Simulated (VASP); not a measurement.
# CsRbY2O4 (P-6m2) in VASP: further runs

CsRbY2O4 is run at these levels: PBE; tasks: single point, relaxation of cell and atoms.

Program: VASP 6.6.1. These are calculated values, not measurements. Logs are shortened: lines on timing, memory, paths and dates and some standing lists are left out, and cuts for length are marked.

## 1. The cell of the first run

Symmetry: P-6m2, No. 187, hexagonal system. Conventional cell: a = 3.530 Å, b = 3.530 Å, c = 13.416 Å, α = 90.00°, β = 90.00°, γ = 120.00°. Within 4.1 Å of Cs (site symmetry -6m2) lie 6 O at 3.08 Å and 6 Cs at 3.53 Å and 6 Y at 4.00 Å. Rb (site symmetry -6m2) has 6 O at 2.95 Å and 6 Rb at 3.53 Å and 6 Y at 3.85 Å within 3.9 Å. Within 3.1 Å of Y (site symmetry 3m) lie 6 O at 2.33 to 2.34 Å. O (site symmetry 3m) has 3 Y at 2.34 Å and 3 Rb at 2.95 Å and 3 O at 3.05 Å within 3.1 Å. Within 3.1 Å of O (site symmetry 3m) lie 3 Y at 2.33 Å and 3 O at 3.05 Å and 3 Cs at 3.08 Å.

## 2. Single point, PBE

The input, INCAR:

```
SYSTEM = CsRbY2O4
PREC = Accurate
ENCUT = 520
EDIFF = 1E-6
ISMEAR = 0
SIGMA = 0.03
LREAL = .False.
LASPH = .True.
NELM = 100
ALGO = Normal
ISIF = 2
LWAVE = .False.
LCHARG = .False.
GGA = PE
NBANDS = 42
```

The input, KPOINTS:

```
regular mesh
0
Gamma
  8 8 2
  0 0 0
```

The input, POSCAR:

```
CsRbY2O4
1.0
    3.5302102434      0.0000000000      0.0000000000
   -1.7651051217      3.0572517514      0.0000000000
    0.0000000000      0.0000000000     13.4159044785
Cs Rb Y O
1 1 2 4
Direct
    0.3333333333      0.6666666667      0.2500000000
    0.6666666667      0.3333333333      0.7500000000
    0.0000000000      0.0000000000     -0.0065229412
    0.0000000000      0.0000000000      0.5065229412
    0.3333333333      0.6666666667      0.9084944657
    0.3333333333      0.6666666667      0.5915055343
    0.6666666667      0.3333333333      0.0781101561
    0.6666666667      0.3333333333      0.4218898439
```

Potentials or basis: VASP PAW PBE potentials, release 64 (Cs_sv, Rb_sv, Y_sv, O).

Launch:

```
cat potpaw_PBE.64/Cs_sv/POTCAR potpaw_PBE.64/Rb_sv/POTCAR potpaw_PBE.64/Y_sv/POTCAR potpaw_PBE.64/O/POTCAR > POTCAR
mpirun -np 1 vasp_std > vasp.out
```

OUTCAR:

```text
SYSTEM = CsRbY2O4
   PREC = Accurate
   ENCUT = 520
   EDIFF = 1E-6
   ISMEAR = 0
   LREAL = .False.
   LASPH = .True.
   NELM = 100
   ISIF = 2
   GGA = PE

 ion  position               nearest neighbor table
   1  0.333  0.667  0.250-
   2  0.667  0.333  0.750-   5 2.95   6 2.95   5 2.95   6 2.95   5 2.95   6 2.95   3 3.85   4 3.85
                             3 3.85   4 3.85   3 3.85   4 3.85
   3  0.000  0.000  0.993-   7 2.33   7 2.33   7 2.33   5 2.34   5 2.34   5 2.34   2 3.85   2 3.85
                             2 3.85
   4  0.000  0.000  0.507-   8 2.33   8 2.33   8 2.33   6 2.34   6 2.34   6 2.34   2 3.85   2 3.85
                             2 3.85
   5  0.333  0.667  0.908-   3 2.34   3 2.34   3 2.34   2 2.95   2 2.95   2 2.95
   6  0.333  0.667  0.592-   4 2.34   4 2.34   4 2.34   2 2.95   2 2.95   2 2.95
   7  0.667  0.333  0.078-   3 2.33   3 2.33   3 2.33
   8  0.667  0.333  0.422-   4 2.33   4 2.33   4 2.33

  LATTYP: Found a hexagonal cell.
 ALAT       =     3.5302102434
 C/A-ratio  =     3.8003131693

  Lattice vectors:

 A1 = (   3.5302102434,   0.0000000000,   0.0000000000)
 A2 = (  -1.7651051217,   3.0572517514,   0.0000000000)
 A3 = (   0.0000000000,   0.0000000000,  13.4159044785)

Analysis of symmetry for initial positions (statically):
=====================================================================
 Subroutine PRICEL returns:
 Original cell was already a primitive cell.

 Routine SETGRP: Setting up the symmetry group for a
 hexagonal supercell.

 Subroutine GETGRP returns: Found 12 space group operations
 (whereof  6 operations were pure point group operations)
 out of a pool of 24 trial point group operations.

The static configuration has the point symmetry C_3v.
 The point group associated with its full space group is D_3h.

Analysis of symmetry for dynamics (positions and initial velocities):
=====================================================================
 Subroutine PRICEL returns:
 Original cell was already a primitive cell.

 Routine SETGRP: Setting up the symmetry group for a
 hexagonal supercell.

 Subroutine GETGRP returns: Found 12 space group operations
 (whereof  6 operations were pure point group operations)
 out of a pool of 24 trial point group operations.

The dynamic configuration has the point symmetry C_3v.
 The point group associated with its full space group is D_3h.

 Subroutine INISYM returns: Found 12 space group operations
 (whereof  6 operations are pure point group operations),
 and found     1 'primitive' translations

----------------------------------------------------------------------------------------

                                     Primitive cell

  volume of cell :     144.7944

  direct lattice vectors                    reciprocal lattice vectors
     3.530210243  0.000000000  0.000000000     0.283269248  0.163545576  0.000000000
    -1.765105122  3.057251751  0.000000000     0.000000000  0.327091153  0.000000000
     0.000000000  0.000000000 13.415904478     0.000000000  0.000000000  0.074538396

  length of vectors
     3.530210243  3.530210243 13.415904478     0.327091153  0.327091153  0.074538396

  position of ions in fractional coordinates (direct lattice)
     0.333333333  0.666666667  0.250000000
     0.666666667  0.333333333  0.750000000
     0.000000000  0.000000000  0.993477059
     0.000000000  0.000000000  0.506522941
     0.333333333  0.666666667  0.908494466
     0.333333333  0.666666667  0.591505534
     0.666666667  0.333333333  0.078110156
     0.666666667  0.333333333  0.421889844

  ion indices of the primitive-cell ions
   primitive index   ion index
                 1           1
                 2           2
                 3           3
                 4           4
                 5           5
                 6           6
                 7           7
                 8           8

----------------------------------------------------------------------------------------

 KPOINTS: regular mesh

Automatic generation of k-mesh.
 Grid dimensions read from file:
 generate k-points for:    8    8    2

 Generating k-lattice:

  Cartesian coordinates                     Fractional coordinates (reciprocal lattice)
     0.035408656  0.020443197  0.000000000     0.125000000  0.000000000  0.000000000
     0.000000000  0.040886394  0.000000000     0.000000000  0.125000000  0.000000000
     0.000000000  0.000000000  0.037269198     0.000000000  0.000000000  0.500000000

  Length of vectors
     0.040886394  0.040886394  0.037269198

  Shift w.r.t. Gamma in fractional coordinates (k-lattice)
     0.000000000  0.000000000  0.000000000

 Subroutine IBZKPT returns following result:
 ===========================================

 Found     20 irreducible k-points:

 Following reciprocal coordinates:
            Coordinates               Weight
  0.000000  0.000000  0.000000      1.000000
  0.125000  0.000000  0.000000      6.000000
  0.250000  0.000000  0.000000      6.000000
  0.375000 -0.000000  0.000000      6.000000
  0.500000  0.000000  0.000000      3.000000
  0.125000  0.125000  0.000000      6.000000
[... 12 lines left out ...]
  0.250000  0.250000  0.500000      6.000000
  0.375000  0.250000  0.500000      6.000000
   k-points           NKPTS =     20   k-points in BZ     NKDIM =     20   number of bands    NBANDS=     42
   number of dos      NEDOS =    301   number of ions     NIONS =      8
   total plane-waves  NPLWV =  78400
   dimension x,y,z NGX =    28 NGY =   28 NGZ =  100
   dimension x,y,z NGXF=    56 NGYF=   56 NGZF=  200
   ions per type =               1   1   2   4
   NGX,Y,Z   is equivalent  to a cutoff of  13.19, 13.19, 12.39 a.u.
   NGXF,Y,Z  is equivalent  to a cutoff of  26.37, 26.37, 24.78 a.u.
 SYSTEM =  CsRbY2O4
   PREC   = accura    normal or accurate (medium, high low for compatibility)
   ISTART =      0    job   : 0-new  1-cont  2-samecut
   ICHARG =      2    charge: 1-file 2-atom 10-const
   ISPIN  =      1    spin polarized calculation?
   LNONCOLLINEAR =      F non collinear calculations
   LSORBIT =      F    spin-orbit coupling
   LASPH  =      T    aspherical Exc in radial PAW
   ENCUT  =  520.0 eV  38.22 Ry    6.18 a.u.   6.56  6.56 24.94*2*pi/ulx,y,z
   NELM   =    100;   NELMIN=  2; NELMDL= -5     # of ELM steps
   EDIFF  = 0.1E-05   stopping-criterion for ELM
   LREAL  =      F    real-space projection
   EDIFFG = 0.1E-04   stopping-criterion for IOM
   NSW    =      0    number of steps for IOM
   IBRION =     -1    ionic relax: 0-MD 1-quasi-New 2-CG
   NFREE  =      0    steps in history (QN), initial steepest desc. (CG)
   ISIF   =      2    stress and relaxation
   ISYM   =      2    0-nonsym 1-usesym 2-fastsym
   POTIM  = 0.5000    time-step for ionic-motion
   TEBEG  =    0.0;   TEEND  =   0.0 temperature during run
   PSTRESS=    0.0 pullay stress
   NELECT =      64.0000    total number of electrons
   NUPDOWN=      -1.0000    fix difference up-down
   EMIN   =  10.00;   EMAX   =-10.00  energy-range for DOS
   EFERMI =   0.00;   METHOD = LEGACY
   ISMEAR =     0;   SIGMA  =   0.03  broadening in eV -4-tet -1-fermi 0-gaus
   EFERMI_NEDOS =   21; number of points for ismear=-14 and -15
   IALGO  =     38    algorithm
   IMIX   =      4    mixing-type and parameters
     AMIX     =   0.40;   BMIX     =  1.00
     AMIX_MAG =   1.60;   BMIX_MAG =  1.00
  volume/ion in A,a.u.               =      18.10       122.14
  Fermi-wavevector in a.u.,A,eV,Ry     =   1.247051  2.356585 21.158915  1.555136
  Thomas-Fermi vector in A             =   2.381201
   LORBIT       =      0    0 simple, 1 ext, 2 COOP (PROOUT), +10 PAW based schemes
   GGA     = PE    functional components
   LHFCALC =     F    Hartree Fock is set to
   AEXX    =    0.0000 exact exchange contribution
   IVDW    =     0    specifies the selected vdW correction
   LEPSILON=     F    determine dielectric tensor
   LRPA    =     F    only Hartree local field effects (RPA)
 non-spin polarized calculation
 Gauss-broadening in eV      SIGMA  =   0.03
  energy-cutoff  :      520.00
  volume of cell :      144.79
 maximum number of plane-waves:      3985
 NGX is ok and might be reduce to    28
   NGX = 13   NGY = 13   NGZ = 49

 number of electron      64.0000000 magnetization

 Free energy of the ion-electron system (eV)
  ---------------------------------------------------
  ext. energy  EPLUGINS =         0.00000000
  ---------------------------------------------------
  free energy    TOTEN  =       -55.87447958 eV

  energy without entropy =      -55.87447958  energy(sigma->0) =      -55.87447958

 E-fermi :   1.9364     XC(G=0):  -9.9449

 val. band max:        1.7388904072   @ k =   0.0000   0.0000   0.0000
 cond. band min:       4.8554321089   @ k =   0.5000   0.0000   0.0000
 fundamental gap:      3.1165417017
 Fermi energy:         1.9363803531

 k-point     1 :       0.0000    0.0000    0.0000
  band No.  band energies     occupation
      1     -37.9824      2.00000
      2     -37.9824      2.00000
      3     -23.9954      2.00000
      4     -19.5504      2.00000
      5     -18.4652      2.00000
      6     -18.4341      2.00000
[... 34 lines left out ...]
     41       8.4915      0.00000
     42       8.8397      0.00000

 k-point     2 :       0.1250    0.0000    0.0000
  band No.  band energies     occupation
      1     -37.9726      2.00000
      2     -37.9726      2.00000
      3     -23.9640      2.00000
      4     -19.4609      2.00000
      5     -18.4173      2.00000
      6     -18.3900      2.00000
[... 34 lines left out ...]
     41       8.0300      0.00000
     42       8.4413      0.00000

 k-point     3 :       0.2500    0.0000    0.0000
  band No.  band energies     occupation
      1     -37.9489      2.00000
      2     -37.9489      2.00000
      3     -23.8867      2.00000
      4     -19.2322      2.00000
      5     -18.3438      2.00000
      6     -18.3312      2.00000
[... 717 lines left out ...]
      4     -18.8737      2.00000
      5     -18.5365      2.00000
      6     -18.5283      2.00000
[... 34 lines left out ...]
     41       9.3055      0.00000
     42       9.4436      0.00000

 k-point    20 :       0.3750    0.2500    0.5000
  band No.  band energies     occupation
      1     -37.9082      2.00000
      2     -37.9082      2.00000
      3     -23.7504      2.00000
      4     -18.7912      2.00000
      5     -18.5337      2.00000
      6     -18.5278      2.00000
[... 34 lines left out ...]
     41       9.2095      0.00000
     42       9.8484      0.00000

------------------------ aborting loop because EDIFF is reached ----------------------------------------

  FORCE on cell =-STRESS in cart. coord.  units (eV):
  Direction    XX          YY          ZZ          XY          YZ          ZX
  --------------------------------------------------------------------------------------
  -------------------------------------------------------------------------------------
  Total        0.0880039      0.0880039      0.0716439      0.0000000     -0.0000000      0.0000000
  in kB        0.9737798      0.9737798      0.7927536      0.0000000     -0.0000000      0.0000000
  external PRESSURE =       0.9134378 kB  Pullay stress =       0.0000000 kB

 VOLUME and BASIS-vectors are now :
 -----------------------------------------------------------------------------
  energy-cutoff  :      520.00
  volume of cell :      144.79
      direct lattice vectors                 reciprocal lattice vectors
     3.530210243  0.000000000  0.000000000     0.283269248  0.163545576  0.000000000
    -1.765105122  3.057251751  0.000000000     0.000000000  0.327091153  0.000000000
     0.000000000  0.000000000 13.415904478     0.000000000  0.000000000  0.074538396

 POSITION                                       TOTAL-FORCE (eV/Angst)
 -----------------------------------------------------------------------------------
     -0.00000      2.03817      3.35398        -0.000000     -0.000000     -0.000000
      1.76511      1.01908     10.06193         0.000000      0.000000      0.000000
      0.00000      0.00000     13.32839        -0.000000      0.000000     -0.004819
      0.00000      0.00000      6.79546        -0.000000      0.000000      0.004819
     -0.00000      2.03817     12.18827        -0.000000     -0.000000      0.008638
     -0.00000      2.03817      7.93558        -0.000000     -0.000000     -0.008638
      1.76511      1.01908      1.04792         0.000000      0.000000     -0.007758
      1.76511      1.01908      5.66003         0.000000      0.000000      0.007758
 -----------------------------------------------------------------------------------
    total drift:                               -0.000000      0.000000      0.000000

  FREE ENERGIE OF THE ION-ELECTRON SYSTEM (eV)
  ---------------------------------------------------
  free  energy   TOTEN  =       -55.8744795782 eV

  energy  without entropy=      -55.8744795782  energy(sigma->0) =      -55.87447958
```

Run time: 1.8 min. Hardware: 1 thread of AMD EPYC 9R45 (Zen 5), shared host; peak memory 0.32 GiB.

What came out:

| Property | Result |
| --- | --- |
| Free energy | -55.8745 eV |
| Pressure | 0.1 GPa |
| Largest force | 0.009 eV/Å |
| Band gap on the k mesh | 3.12 eV (least direct gap 3.30 eV) |

Forces in eV/Å, atoms in the order of the input:
```
Cs   0.000  0.000  0.000
Rb   0.000  0.000  0.000
Y    0.000  0.000 -0.005
Y    0.000  0.000  0.005
O    0.000  0.000  0.009
O    0.000  0.000 -0.009
O    0.000  0.000 -0.008
O    0.000  0.000  0.008
```

Caveat: spin-orbit coupling is left out, which moves the levels of the heavy elements. A k mesh can miss the band edges.

## 3. Relaxation of cell and atoms, PBE

This run uses another cell than the first one, of 17.68 Å³/atom.

The input, INCAR:

```
SYSTEM = CsRbY2O4
PREC = Accurate
ENCUT = 600
EDIFF = 1E-7
ISMEAR = 0
SIGMA = 0.03
LREAL = .False.
LASPH = .True.
NELM = 60
ALGO = Normal
ISIF = 3
LWAVE = .False.
LCHARG = .False.
GGA = PE
IBRION = 2
NSW = 80
EDIFFG = -0.02
```

The input, KPOINTS:

```
Automatic mesh
0
Gamma
  8 8 2
  0 0 0
```

The input, POSCAR:

```
CsRbY2O4
1.0
    3.4821780794      0.0000000000      0.0000000000
   -1.7410890397      3.0156546773      0.0000000000
    0.0000000000      0.0000000000     13.4658981566
Cs Rb Y O
1 1 2 4
Direct
    0.3333333333      0.6666666667      0.2500000000
    0.6666666667      0.3333333333      0.7500000000
    0.0000000000      0.0000000000      0.0000000000
    0.0000000000      0.0000000000      0.5000000000
    0.3333333333      0.6666666667      0.9176013700
    0.3333333333      0.6666666667      0.5823986300
    0.6666666667      0.3333333333      0.0823986300
    0.6666666667      0.3333333333      0.4176013700
```

Potentials or basis: VASP PAW PBE potentials, release 64 (Cs_sv, Rb_sv, Y_sv, O).

Launch:

```
cat potpaw_PBE.64/Cs_sv/POTCAR potpaw_PBE.64/Rb_sv/POTCAR potpaw_PBE.64/Y_sv/POTCAR potpaw_PBE.64/O/POTCAR > POTCAR
mpirun -np 1 vasp_std > vasp.out
```

Wall time 14 min (1 thread of AMD EPYC 9R45 (Zen 5), shared host); peak memory 0.35 GiB.

Results (log left out):

- Free energy: -55.8793 eV
- Relaxed volume: 18.11 Å³/atom
- Relaxed cell: a = 3.531 Å, b = 3.531 Å, c = 13.417 Å, α = 90.00°, β = 90.00°, γ = 120.00°
- Space group after relaxing (to 0.1 Å): P-6m2 (No. 187)
- Energy gained by relaxing: 16.9 meV/atom
- Ionic steps: 11
- Pressure after relaxing: 0.0 GPa
- Largest force after relaxing: 0.016 eV/Å
- Band gap on the k mesh: 3.12 eV (least direct gap 3.30 eV)

Forces in eV/Å, atoms in the order of the input:
```
Cs   0.000  0.000  0.000
Rb   0.000  0.000  0.000
Y    0.000  0.000  0.009
Y    0.000  0.000 -0.009
O    0.000  0.000 -0.016
O    0.000  0.000  0.016
O    0.000  0.000 -0.005
O    0.000  0.000  0.005
```

Step by step:
```
step  energy change (eV)  largest force (eV/Å)  pressure (GPa)  volume (Å³)
   1              0.0000                0.7206            3.64       141.41
   2             -0.0590                0.2637           -2.46       149.77
   3             -0.0843                0.2559           -0.46       146.70
   4             -0.0962                0.2152           -0.31       146.10
   5             -0.1138                0.1712            0.21       144.29
   6             -0.1254                0.1406            0.07       144.50
   7             -0.1314                0.1045           -0.11       144.79
   8             -0.1347                0.0672            0.27       144.44
   9             -0.1347                0.0459            0.22       144.49
  10             -0.1349                0.0285           -0.23       145.28
  11             -0.1354                0.0160           -0.02       144.90
```

Final structure:
```
Cs Rb Y O
1.0
     3.53141    0.00000    0.00000
    -1.76571    3.05829    0.00000
     0.00000    0.00000   13.41694
Cs Rb Y O
1 1 2 4
Cartesian
  0.0000 2.0389 3.3542
  1.7657 1.0194 10.0627
  0.0000 0.0000 13.3301
  0.0000 0.0000 6.7953
  0.0000 2.0389 12.1924
  0.0000 2.0389 7.9331
  1.7657 1.0194 1.0480
  1.7657 1.0194 5.6605
```

Levels at points of the mesh, in eV from the valence-band top:
```
           k point  band 30  band 31  band 32  band 33  band 34  band 35
(0.00, 0.00, 0.00)    -0.05    -0.05     0.00     3.85     4.05     5.11
(0.50, 0.00, 0.00)    -0.45    -0.32    -0.18     3.12     4.43     4.49
(0.00, 0.00, 0.50)    -0.06    -0.05    -0.05     4.00     4.05     4.96
(0.50, 0.00, 0.50)    -0.37    -0.37    -0.33     3.19     4.05     5.16
```

Caveat: spin-orbit coupling is left out, which moves the levels of the heavy elements.
